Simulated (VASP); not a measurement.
A 63-atom supercell of InP (zinc blende) holds In vacancy in charge state +0. It is relaxed twice, with the total moment held at 1 and at 3 μB. Calculation: PBE GGA, VASP's PBE PAW potentials (set 64) (plane waves; VASP 6.6.1). Run with PREC = Normal, LREAL = Auto, ISYM = 0, EDIFF = 1E-5, 400 eV cut-off, 1×1×1 Γ-centred mesh, Gaussian smearing of 0.050 eV, potentials In P.

The supercell is sampled at Γ alone, which is coarse: total energies, pressure and levels can be off, energies of defects by several tenths of an eV.

**Question.** Which spin state lies lower, and by how much?

**Answer.** The state with 3 μB lies lower, by 0.05 eV.

The cell is a supercell with a defect, built from InP (zinc blende).
